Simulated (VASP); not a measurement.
Output of a VASP run:

File OSZICAR:
```
       N       E                     dE             d eps       ncg     rms          rms(c)
DAV:   1     0.925474161800E+02    0.92547E+02   -0.92941E+03  1496   0.115E+03
DAV:   2    -0.212676843954E+01   -0.94674E+02   -0.91719E+02  1798   0.233E+02
DAV:   3    -0.582237554770E+01   -0.36956E+01   -0.36903E+01  1606   0.421E+01
DAV:   4    -0.584292077450E+01   -0.20545E-01   -0.20544E-01  1786   0.388E+00
DAV:   5    -0.584311533661E+01   -0.19456E-03   -0.19456E-03  1636   0.364E-01    0.259E+00
DAV:   6    -0.557162612102E+01    0.27149E+00   -0.47027E-01  1684   0.374E+00    0.151E+00
DAV:   7    -0.554263613597E+01    0.28990E-01   -0.15857E-01  1492   0.190E+00    0.837E-01
DAV:   8    -0.554343850789E+01   -0.80237E-03   -0.19520E-02  1612   0.101E+00    0.138E-01
DAV:   9    -0.554319556500E+01    0.24294E-03   -0.17907E-03  1720   0.241E-01    0.811E-02
DAV:  10    -0.554335839875E+01   -0.16283E-03   -0.40155E-04  1522   0.113E-01    0.235E-02
DAV:  11    -0.554335366853E+01    0.47302E-05   -0.48427E-05  1642   0.501E-02    0.552E-03
DAV:  12    -0.554335459959E+01   -0.93106E-06   -0.36884E-06  1582   0.128E-02    0.220E-03
DAV:  13    -0.554335468103E+01   -0.81442E-07   -0.21755E-07  1648   0.314E-03
   1 F= -.55433547E+01 E0= -.55433547E+01  d E =-.554335E+01
```

File OUTCAR:
```
------------------------ aborting loop because EDIFF is reached ----------------------------------------
  FORCE on cell =-STRESS in cart. coord.  units (eV):
  Direction    XX          YY          ZZ          XY          YZ          ZX
  --------------------------------------------------------------------------------------
  Total        0.0584653      0.0531384      0.0531384      0.0000000      0.0924653      0.0000000
  in kB        1.4151182      1.2861822      1.2861822      0.0000000      2.2380683      0.0000000
  external PRESSURE =       1.3291609 kB  Pullay stress =       0.0000000 kB
  volume of cell :       66.19
      direct lattice vectors                 reciprocal lattice vectors
     4.045727865  0.000000000  0.000000000     0.247174312  0.000000000  0.000000000
     0.000000000  4.045727865 -0.080914557     0.000000000  0.247273221  0.004945464
     0.000000000 -0.080914557  4.045727865     0.000000000  0.004945464  0.247273221
  FREE ENERGIE OF THE ION-ELECTRON SYSTEM (eV)
  ---------------------------------------------------
  free  energy   TOTEN  =        -5.5433546810 eV

  energy  without entropy=       -5.5433546810  energy(sigma->0) =       -5.54335468

 reached required accuracy - stopping structural energy minimisation
```
(Selected blocks of OUTCAR.)

**POSCAR**
```
TlBr
1
    4.0457278653     0.0000000000     0.0000000000
    0.0000000000     4.0457278653    -0.0809145573
    0.0000000000    -0.0809145573     4.0457278653
Tl Br
1 1
Direct
  0.0000000000   0.0000000000   0.0000000000
  0.5000000000   0.5000000000   0.5000000000
```

Question: Reconstruct the remaining input files.

Answer: One answer among several that fit: the input of the run itself, PBE GGA, plane waves, VASP's PBE PAW potentials (set 64).

### INCAR
```
# general
SYSTEM  = TlBr
PREC    = Accurate
ENCUT   = 480
LREAL   = .FALSE.
LASPH   = .TRUE.

# electronic loop
EDIFF   = 1E-7
NELM    = 100
ALGO    = Normal
LMAXMIX = 4

# smearing
ISMEAR  = 0
SIGMA   = 0.05

# functional
GGA     = PE

# ions
IBRION  = 2
NSW     = 30
ISIF    = 2
EDIFFG  = -0.01

# output
LWAVE   = .FALSE.
LCHARG  = .FALSE.
```

File KPOINTS:
```
Automatic mesh
0
Gamma
6 6 6
0 0 0
```

POTCAR, in this order: Tl_d Br (PBE.64 set). Program: vasp_std.

The compound is TlBr in the CsCl type structure. This cell was strained or had an atom moved on purpose.
